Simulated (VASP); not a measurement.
G0W0@PBE gap of MgO (rock salt) on a 4×4×4 Γ-centred mesh, against NBANDS, at ENCUTGW = 200 and NOMEGA = 64; VASP with its GW potentials, 500 eV. The gap is the smallest on this mesh. Fit it as a straight line in 1/NBANDS.

| NBANDS | gap (eV) |
|---|---|
| 96 | 7.303 |
| 144 | 7.336 |
| 224 | 7.352 |
| 320 | 7.352 |

Problem. Fit the rows as the text says and predict the value at 448.

Solution. The line's intercept is 7.380 eV. The line misses the rows by up to 0.006 and gives 7.364 at 448. The run gave 7.352, -0.012 from the line, so the form doesn't hold that far: the gap has levelled off near 7.352 eV at this ENCUTGW, and the intercept is not its limit.

Left out are failed runs, those that VASP or the mesh makes unfit, and the lowest settings.

The compound is MgO in the rock salt structure. The cell was not relaxed at this level.
